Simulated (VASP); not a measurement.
Calculation: PBE GGA, VASP's PBE PAW potentials (set 64) (plane waves; VASP).

VASP ran on this input.

File POSCAR:
```
Pd
1
    0.0000000000     1.9198850000     1.9338420000
    1.9153160000     0.0000000000     1.9338420000
    1.9153160000     1.9198850000     0.0000000000
Pd
1
Direct
  0.0000000000   0.0000000000   0.0000000000
```

INCAR:
```
# general
SYSTEM =Pd
PREC   =Accurate
ENCUT  =400
LREAL  =.False.
LASPH  =.True.

# electronic loop
EDIFF  =1E-6
NELM   =100
ALGO   =Normal
LMAXMIX=4

# smearing
ISMEAR =1
SIGMA  =0.1

# functional
GGA    =PE

# ions
ISIF   =2

# output
LWAVE  =.False.
LCHARG =.False.
```

File KPOINTS:
```
Automatic mesh
0
Gamma
15 15 15
0 0 0
```

POTCAR, in this order: Pd (PBE.64 set). Program: vasp_std.

### Question
What will the output report for the number of irreducible k-points (NKPTS), number of bands (NBANDS), largest plane-wave count, number of space-group operations, FFT grid (NGX, NGY, NGZ)?

### Answer

* **number of irreducible k-points (NKPTS)**: 512
* **number of bands (NBANDS)**: 9
* **largest plane-wave count**: 274
* **number of space-group operations**: 8
* **FFT grid (NGX, NGY, NGZ)**: 18 × 18 × 18

The crystal is fcc Pd with its cell slightly strained to face-centred orthorhombic, which leaves 8 space-group operations. The cell was not relaxed at this level.
